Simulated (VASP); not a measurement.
# LaSi2 (I4_1/amd) in VASP: settings compared

Aim: see how the results for LaSi2 move with the level of theory and the settings. Levels: PBE, PBE+U. Tasks: single point.

All numbers are computed with VASP 6.6.1; they aren't measurements. Logs are shortened: lines on timing, memory, paths and dates and some standing lists are left out, and cuts for length are marked.

## Step 1: The structure

Symmetry: I4_1/amd, No. 141, tetragonal system. Conventional cell: a = 4.142 Å, b = 4.142 Å, c = 13.650 Å, α = 90.00°, β = 90.00°, γ = 90.00°. Si (site symmetry 2mm) has 3 Si at 2.27 to 2.36 Å as nearest neighbours. La (site symmetry -4m2) has 12 Si at 3.08 to 3.14 Å as nearest neighbours.

The cell was built by a generator and needn't be a form met in nature.

## Step 2: Single point, PBE

Input file INCAR:

```
PREC = Accurate
ENCUT = 520
EDIFF = 1E-6
ISMEAR = -1
SIGMA = 0.1
LREAL = False
LASPH = True
NELM = 100
ALGO = Fast
ISIF = 2
LWAVE = False
LCHARG = False
GGA = PE
NBANDS = 28
```

Input file KPOINTS:

```
Automatic mesh
0
Gamma
  5 5 5
```

Input file POSCAR:

```
LaSi2
1.0
    0.0000000000      4.1420230000      0.0000000000
    4.1420230000      0.0000000000      0.0000000000
    2.0710120000      2.0710120000     -6.8251510000
Si La
4 2
Direct
    0.4167000000      0.4167000000      0.1666000000
    0.1667000000      0.6667000000      0.6666000000
    0.3333000000      0.8333000000      0.3334000000
    0.5833000000      0.5833000000      0.8334000000
    0.0000000000      0.0000000000      0.0000000000
    0.7500000000      0.2500000000      0.5000000000
```

Potentials or basis: VASP PAW PBE potentials, release 64 (Si, La).

On the command line:

```bash
cat potpaw_PBE.64/Si/POTCAR potpaw_PBE.64/La/POTCAR > POTCAR
mpirun -np 1 vasp_std > vasp.out
```

OUTCAR:

```text
PREC = Accurate
   ENCUT = 520
   EDIFF = 1E-6
   ISMEAR = -1
   LREAL = False
   LASPH = True
   NELM = 100
   ISIF = 2
   GGA = PE

 ion  position               nearest neighbor table
   1  0.417  0.417  0.167-   4 2.27   3 2.36   3 2.36   6 3.08   6 3.08   5 3.14   5 3.14   5 3.14
                             5 3.14
   2  0.167  0.667  0.667-   3 2.27   4 2.36   4 2.36   5 3.08   5 3.08   6 3.14   6 3.14   6 3.14
                             6 3.14
   3  0.333  0.833  0.333-   2 2.27   1 2.36   1 2.36   5 3.08   5 3.08   6 3.14   6 3.14   6 3.14
                             6 3.14
   4  0.583  0.583  0.833-   1 2.27   2 2.36   2 2.36   6 3.08   6 3.08   5 3.14   5 3.14   5 3.14
                             5 3.14
   5  0.000  0.000  0.000-   2 3.08   3 3.08   3 3.08   2 3.08   4 3.14   1 3.14   1 3.14   1 3.14
                             4 3.14   4 3.14   1 3.14   4 3.14
   6  0.750  0.250  0.500-   1 3.08   4 3.08   4 3.08   1 3.08   3 3.14   2 3.14   2 3.14   3 3.14
                             2 3.14   3 3.14   3 3.14   2 3.14

  LATTYP: Found a body centered tetragonal cell.
 ALAT       =     4.1420230000
 C/A-ratio  =     3.2955640275

  Lattice vectors:

 A1 = (  -2.0710120000,   2.0710110000,   6.8251510000)
 A2 = (   2.0710110000,  -2.0710120000,   6.8251510000)
 A3 = (   2.0710120000,   2.0710120000,  -6.8251510000)

Analysis of symmetry for initial positions (statically):
=====================================================================
 Subroutine PRICEL returns:
 Original cell was already a primitive cell.

 Routine SETGRP: Setting up the symmetry group for a
 body centered tetragonal supercell.

 Subroutine GETGRP returns: Found 16 space group operations
 (whereof  8 operations were pure point group operations)
 out of a pool of 16 trial point group operations.

The static configuration has the point symmetry D_2d.
 The point group associated with its full space group is D_4h.

Analysis of symmetry for dynamics (positions and initial velocities):
=====================================================================
 Subroutine PRICEL returns:
 Original cell was already a primitive cell.

 Routine SETGRP: Setting up the symmetry group for a
 body centered tetragonal supercell.

 Subroutine GETGRP returns: Found 16 space group operations
 (whereof  8 operations were pure point group operations)
 out of a pool of 16 trial point group operations.

The dynamic configuration has the point symmetry D_2d.
 The point group associated with its full space group is D_4h.

 Subroutine INISYM returns: Found 16 space group operations
 (whereof  8 operations are pure point group operations),
 and found     1 'primitive' translations

----------------------------------------------------------------------------------------

                                     Primitive cell

  volume of cell :     117.0947

  direct lattice vectors                    reciprocal lattice vectors
     0.000000000  4.142023000  0.000000000     0.000000000  0.241427921  0.073258470
     4.142023000  0.000000000  0.000000000     0.241427921  0.000000000  0.073258470
     2.071012000  2.071012000 -6.825151000     0.000000000  0.000000000 -0.146516905

  length of vectors
     4.142023000  4.142023000  7.427036258     0.252297928  0.252297928  0.146516905

  position of ions in fractional coordinates (direct lattice)
     0.416700000  0.416700000  0.166600000
     0.166700000  0.666700000  0.666600000
     0.333300000  0.833300000  0.333400000
     0.583300000  0.583300000  0.833400000
     0.000000000  0.000000000  0.000000000
     0.750000000  0.250000000  0.500000000

  ion indices of the primitive-cell ions
   primitive index   ion index
                 1           1
                 2           2
                 3           3
                 4           4
                 5           5
                 6           6

----------------------------------------------------------------------------------------

 KPOINTS: Automatic mesh

Automatic generation of k-mesh.
 Grid dimensions read from file:
 generate k-points for:    5    5    5

 Generating k-lattice:

  Cartesian coordinates                     Fractional coordinates (reciprocal lattice)
     0.000000000  0.048285584  0.014651694     0.200000000  0.000000000  0.000000000
     0.048285584  0.000000000  0.014651694     0.000000000  0.200000000  0.000000000
     0.000000000  0.000000000 -0.029303381     0.000000000  0.000000000  0.200000000

  Length of vectors
     0.050459586  0.050459586  0.029303381

  Shift w.r.t. Gamma in fractional coordinates (k-lattice)
     0.000000000  0.000000000  0.000000000

 Subroutine IBZKPT returns following result:
 ===========================================

 Found     18 irreducible k-points:

 Following reciprocal coordinates:
            Coordinates               Weight
  0.000000  0.000000  0.000000      1.000000
  0.200000  0.000000 -0.000000      8.000000
  0.400000  0.000000  0.000000      8.000000
  0.200000  0.200000 -0.000000      8.000000
  0.400000  0.200000 -0.000000     16.000000
 -0.400000  0.200000 -0.000000     16.000000
[... 10 lines left out ...]
  0.000000  0.000000  0.400000      2.000000
 -0.200000  0.000000  0.400000      4.000000
   k-points           NKPTS =     18   k-points in BZ     NKDIM =     18   number of bands    NBANDS=     28
   number of dos      NEDOS =    301   number of ions     NIONS =      6
   total plane-waves  NPLWV =  57344
   dimension x,y,z NGX =    32 NGY =   32 NGZ =   56
   dimension x,y,z NGXF=    64 NGYF=   64 NGZF=  112
   ions per type =               4   2
   NGX,Y,Z   is equivalent  to a cutoff of  12.84, 12.84, 12.53 a.u.
   NGXF,Y,Z  is equivalent  to a cutoff of  25.69, 25.69, 25.07 a.u.
 SYSTEM =  unknown system
   PREC   = accura    normal or accurate (medium, high low for compatibility)
   ISTART =      0    job   : 0-new  1-cont  2-samecut
   ICHARG =      2    charge: 1-file 2-atom 10-const
   ISPIN  =      1    spin polarized calculation?
   LNONCOLLINEAR =      F non collinear calculations
   LSORBIT =      F    spin-orbit coupling
   LASPH  =      T    aspherical Exc in radial PAW
   ENCUT  =  520.0 eV  38.22 Ry    6.18 a.u.   7.70  7.70 13.81*2*pi/ulx,y,z
   NELM   =    100;   NELMIN=  2; NELMDL= -5     # of ELM steps
   EDIFF  = 0.1E-05   stopping-criterion for ELM
   LREAL  =      F    real-space projection
   EDIFFG = 0.1E-04   stopping-criterion for IOM
   NSW    =      0    number of steps for IOM
   IBRION =     -1    ionic relax: 0-MD 1-quasi-New 2-CG
   NFREE  =      0    steps in history (QN), initial steepest desc. (CG)
   ISIF   =      2    stress and relaxation
   ISYM   =      2    0-nonsym 1-usesym 2-fastsym
   POTIM  = 0.5000    time-step for ionic-motion
   TEBEG  =    0.0;   TEEND  =   0.0 temperature during run
   PSTRESS=    0.0 pullay stress
   NELECT =      38.0000    total number of electrons
   NUPDOWN=      -1.0000    fix difference up-down
   EMIN   =  10.00;   EMAX   =-10.00  energy-range for DOS
   EFERMI =   0.00;   METHOD = LEGACY
   ISMEAR =    -1;   SIGMA  =   0.10  broadening in eV -4-tet -1-fermi 0-gaus
   EFERMI_NEDOS =   21; number of points for ismear=-14 and -15
   IALGO  =     68    algorithm
   IMIX   =      4    mixing-type and parameters
     AMIX     =   0.40;   BMIX     =  1.00
     AMIX_MAG =   1.60;   BMIX_MAG =  1.00
  volume/ion in A,a.u.               =      19.52       131.70
  Fermi-wavevector in a.u.,A,eV,Ry     =   1.125011  2.125963 17.220224  1.265651
  Thomas-Fermi vector in A             =   2.261686
   LORBIT       =      0    0 simple, 1 ext, 2 COOP (PROOUT), +10 PAW based schemes
   GGA     = PE    functional components
   LHFCALC =     F    Hartree Fock is set to
   AEXX    =    0.0000 exact exchange contribution
   IVDW    =     0    specifies the selected vdW correction
   LEPSILON=     F    determine dielectric tensor
   LRPA    =     F    only Hartree local field effects (RPA)
 non-spin polarized calculation
 RMM-DIIS sequential band-by-band and
  energy-cutoff  :      520.00
  volume of cell :      117.09
 maximum number of plane-waves:      3169
   NGX = 15   NGY = 15   NGZ = 27

 number of electron      38.0000001 magnetization

 Free energy of the ion-electron system (eV)
  ---------------------------------------------------
  ext. energy  EPLUGINS =         0.00000000
  ---------------------------------------------------
  free energy    TOTEN  =       -35.16506536 eV

  energy without entropy =      -35.08331354  energy(sigma->0) =      -35.12418945

 E-fermi :  10.0550     XC(G=0): -10.7821

 val. band max:        9.9919371310   @ k =   0.4000   0.2000  -0.0000
 cond. band min:      10.0652195592   @ k =   0.0000   0.0000   0.0000
 fundamental gap:      0.0732824282
 Fermi energy:        10.0550477695

 k-point     1 :       0.0000    0.0000    0.0000
  band No.  band energies     occupation
      1     -22.1719      2.00000
      2     -22.0941      2.00000
      3      -6.6668      2.00000
      4      -5.9318      2.00000
      5      -5.9318      2.00000
      6      -5.9122      2.00000
[... 20 lines left out ...]
     27      12.2916      0.00000
     28      12.8273      0.00000

 k-point     2 :       0.2000    0.0000   -0.0000
  band No.  band energies     occupation
      1     -22.1566      2.00000
      2     -22.0904      2.00000
      3      -6.5646      2.00000
      4      -6.2340      2.00000
      5      -6.1100      2.00000
      6      -5.9293      2.00000
[... 20 lines left out ...]
     27      12.5188      0.00000
     28      12.7884      0.00000

 k-point     3 :       0.4000    0.0000    0.0000
  band No.  band energies     occupation
      1     -22.1290      2.00000
      2     -22.0872      2.00000
      3      -6.6549      2.00000
      4      -6.5048      2.00000
      5      -6.2065      2.00000
      6      -5.9048      2.00000
[... 20 lines left out ...]
     27      12.7100      0.00000
     28      12.7875      0.00000

 k-point     4 :       0.2000    0.2000   -0.0000
  band No.  band energies     occupation
      1     -22.1392      2.00000
      2     -22.0893      2.00000
      3      -6.4599      2.00000
      4      -6.2853      2.00000
      5      -6.1427      2.00000
      6      -6.0644      2.00000
[... 20 lines left out ...]
     27      12.3668      0.00000
     28      12.7270      0.00000

 k-point     5 :       0.4000    0.2000   -0.0000
  band No.  band energies     occupation
      1     -22.1134      2.00000
      2     -22.0851      2.00000
      3      -6.5899      2.00000
      4      -6.4360      2.00000
      5      -6.1385      2.00000
      6      -6.1227      2.00000
[... 20 lines left out ...]
     27      12.6038      0.00000
     28      12.7092      0.00000

 k-point     6 :      -0.4000    0.2000   -0.0000
  band No.  band energies     occupation
      1     -22.1191      2.00000
      2     -22.0793      2.00000
      3      -6.5712      2.00000
      4      -6.4133      2.00000
      5      -6.2381      2.00000
      6      -6.0913      2.00000
[... 277 lines left out ...]
      5      -6.1264      2.00000
      6      -6.1186      2.00000
[... 20 lines left out ...]
     27      12.7023      0.00000
     28      12.7819      0.00000

 k-point    16 :      -0.2000   -0.2000    0.2000
  band No.  band energies     occupation
      1     -22.1239      2.00000
      2     -22.1049      2.00000
      3      -6.3947      2.00000
      4      -6.3484      2.00000
      5      -6.1132      2.00000
      6      -6.0219      2.00000
[... 20 lines left out ...]
     27      12.3147      0.00000
     28      12.7515      0.00000

 k-point    17 :       0.0000    0.0000    0.4000
  band No.  band energies     occupation
      1     -22.1452      2.00000
      2     -22.1212      2.00000
      3      -6.3834      2.00000
      4      -6.0979      2.00000
      5      -6.0150      2.00000
      6      -6.0150      2.00000
[... 20 lines left out ...]
     27      12.3791      0.00000
     28      12.8871      0.00000

 k-point    18 :      -0.2000    0.0000    0.4000
  band No.  band energies     occupation
      1     -22.1269      2.00000
      2     -22.1205      2.00000
      3      -6.4222      2.00000
      4      -6.2470      2.00000
      5      -6.0680      2.00000
      6      -5.9856      2.00000
[... 20 lines left out ...]
     27      12.5179      0.00000
     28      12.5581      0.00000

------------------------ aborting loop because EDIFF is reached ----------------------------------------

  FORCE on cell =-STRESS in cart. coord.  units (eV):
  Direction    XX          YY          ZZ          XY          YZ          ZX
  --------------------------------------------------------------------------------------
  -------------------------------------------------------------------------------------
  Total        7.0324486      7.0324486      8.3761924      0.0000000     -0.0000006     -0.0000006
  in kB       96.2232175     96.2232175    114.6093236      0.0000000     -0.0000084     -0.0000084
  external PRESSURE =     102.3519195 kB  Pullay stress =       0.0000000 kB

 VOLUME and BASIS-vectors are now :
 -----------------------------------------------------------------------------
  energy-cutoff  :      520.00
  volume of cell :      117.09
      direct lattice vectors                 reciprocal lattice vectors
     0.000000000  4.142023000  0.000000000     0.000000000  0.241427921  0.073258470
     4.142023000  0.000000000  0.000000000     0.241427921  0.000000000  0.073258470
     2.071012000  2.071012000 -6.825151000     0.000000000  0.000000000 -0.146516905

 POSITION                                       TOTAL-FORCE (eV/Angst)
 -----------------------------------------------------------------------------------
      2.07101      2.07101     -1.13707         0.000000      0.000000     -0.310518
      4.14202      2.07101     -4.54965         0.000000      0.000000     -0.310518
      4.14202      2.07101     -2.27551        -0.000000     -0.000000      0.310518
      4.14202      4.14202     -5.68808        -0.000000     -0.000000      0.310518
      0.00000      0.00000      0.00000        -0.000000     -0.000000      0.000000
      2.07101      4.14202     -3.41258         0.000000      0.000000      0.000000
 -----------------------------------------------------------------------------------
    total drift:                               -0.000000     -0.000000     -0.000000

  FREE ENERGIE OF THE ION-ELECTRON SYSTEM (eV)
  ---------------------------------------------------
  free  energy   TOTEN  =       -35.1650653604 eV

  energy  without entropy=      -35.0833135352  energy(sigma->0) =      -35.12418945
```

Wall time 4.5 min (1 thread of Intel Xeon Platinum 8488C (Sapphire Rapids), shared host); peak memory 0.27 GiB.

What came out:

| Quantity | Value |
| --- | --- |
| Free energy | -35.1651 eV |
| Pressure | 10.2 GPa |
| Largest force | 0.311 eV/Å |
| Band gap on the k mesh | none (metal or under the smearing width) |

Forces on the atoms (eV/Å):
```
Si   0.000  0.000 -0.311
Si   0.000  0.000 -0.311
Si   0.000  0.000  0.311
Si   0.000  0.000  0.311
La   0.000  0.000  0.000
La   0.000  0.000  0.000
```

Levels at points of the mesh, in eV from the Fermi level:
| k point | band 17 | band 18 | band 19 | band 20 | band 21 | band 22 |
| --- | --- | --- | --- | --- | --- | --- |
| (0.00, 0.00, 0.00) | -2.37 | -0.96 | -0.77 | 0.01 | 0.74 | 1.22 |

[end of part 1 of 2]
